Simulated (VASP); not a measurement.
These are PBE GGA, VASP's PBE PAW potentials (set 64) (plane waves; VASP) values and carry that method's errors.

Input for VASP

**INCAR**
```
SYSTEM = SiSe2
PREC = Accurate; ENCUT = 300; LREAL = .False.
LASPH = .True.
EDIFF = 1E-6; NELM = 100; ALGO = Normal
LMAXMIX = 4
ISMEAR = 0; SIGMA = 0.01
GGA = PE
ISIF = 2
LWAVE = .False.; LCHARG = .False.
```

File KPOINTS:
```
Automatic mesh
0
Gamma
3 3 3
0 0 0
```

File POSCAR:
```
SiSe2
1
   -3.3516200000     4.7426150000     2.9469800000
    3.3516200000    -4.7426150000     2.9469800000
    3.3516200000     4.7426150000    -2.9469800000
Si Se
2 4
Direct
  0.7531610000   0.7488630000  -0.0018900000
  0.2558080000   0.2550250000   0.0068630000
  0.3684540000   0.6808000000   0.0534330000
  0.6172390000   0.3301970000   0.9424060000
  0.1337810000   0.1897470000   0.3268480000
  0.8715560000   0.7953670000   0.6723410000
```

POTCAR, in this order: Si Se (PBE.64 set). Program: vasp_std.

### Question
Estimate the energy per atom (σ→0), pressure.

### Answer

```json
{
  "energy per atom (σ→0)": "-4.522 eV/atom",
  "pressure": "2.67 GPa"
}
```

**OSZICAR**
```
...
DAV:   6    -0.272312402559E+02    0.41984E+00   -0.53412E-01   668   0.349E+00    0.589E+00
DAV:   7    -0.271308129261E+02    0.10043E+00   -0.55838E-01   616   0.363E+00    0.954E-01
DAV:   8    -0.271318535399E+02   -0.10406E-02   -0.48508E-02   660   0.126E+00    0.420E-01
DAV:   9    -0.271324954837E+02   -0.64194E-03   -0.26871E-03   684   0.305E-01    0.160E-01
DAV:  10    -0.271325893650E+02   -0.93881E-04   -0.21721E-04   668   0.887E-02    0.687E-02
DAV:  11    -0.271326783843E+02   -0.89019E-04   -0.11566E-04   652   0.674E-02    0.212E-02
DAV:  12    -0.271326782739E+02    0.11039E-06   -0.40509E-06   668   0.143E-02
   1 F= -.27132678E+02 E0= -.27132678E+02  d E =-.788421E-51
```

The structure comes from a computed database's SiSe2 entry; how it stands against other phases isn't given here. The cell was not relaxed at this level, atoms are displaced from their ideal sites. The k-mesh is coarse (spacing up to 0.47 per Å, 2π included), so the numbers may not be converged in it.
